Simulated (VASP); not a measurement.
A convergence study with VASP on NbP (space group I4_1md): one setting is varied, all else stays as given below, so the limit is that of these other settings.

```
CELL_PARAMETERS angstrom
     -1.67492     1.67492     5.74011
      1.67492    -1.67492     5.74011
      1.67492     1.67492    -5.74011
ATOMIC_POSITIONS crystal
  Nb 0.74988 0.74988 0.00000
  Nb 0.49988 0.99988 0.50000
  P  0.33275 0.33275 0.00000
  P  0.08275 0.58275 0.50000
```

Computed with PBE GGA, VASP's PBE PAW potentials (set 64) (plane waves; VASP). The tightest run used: 550 eV cut-off, 14×14×14 Monkhorst-Pack mesh, Gaussian smearing of 0.050 eV, potentials Nb_sv P.

```json
[
 {"setting": "1×1×1 mesh", "E (eV/atom)": "-7.5557", "pressure (GPa)": "3.99", "largest force (eV/Å)": "2.572", "irreducible k-points": "1"},
 {"setting": "2×2×2 mesh", "E (eV/atom)": "-8.6172", "pressure (GPa)": "1.20", "largest force (eV/Å)": "0.484", "irreducible k-points": "3"},
 {"setting": "3×3×3 mesh", "E (eV/atom)": "-8.7759", "pressure (GPa)": "-0.26", "largest force (eV/Å)": "0.030", "irreducible k-points": "6"},
 {"setting": "4×4×4 mesh", "E (eV/atom)": "-8.7913", "pressure (GPa)": "-0.79", "largest force (eV/Å)": "0.022", "irreducible k-points": "11"},
 {"setting": "5×5×5 mesh", "E (eV/atom)": "-8.8137", "pressure (GPa)": "-1.21", "largest force (eV/Å)": "0.014", "irreducible k-points": "18"},
 {"setting": "6×6×6 mesh", "E (eV/atom)": "-8.8193", "pressure (GPa)": "-1.19", "largest force (eV/Å)": "0.015", "irreducible k-points": "28"}
]
```

Problem. These are the cheaper rows. Estimate the results at 14×14×14 mesh, and how far the last row shown lies from them.

Solution. 
| quantity | tightest run | last row shown is off by |
|---|---|---|
| E (eV/atom) | -8.8291 | 0.0098 |
| pressure (GPa) | -1.47 | 0.27 |
| largest force (eV/Å) | 0.013 | 0.002 |

The structure comes from a computed database's NbP entry (I4_1md); how it stands against other phases isn't given here. The cell was not relaxed at this level.
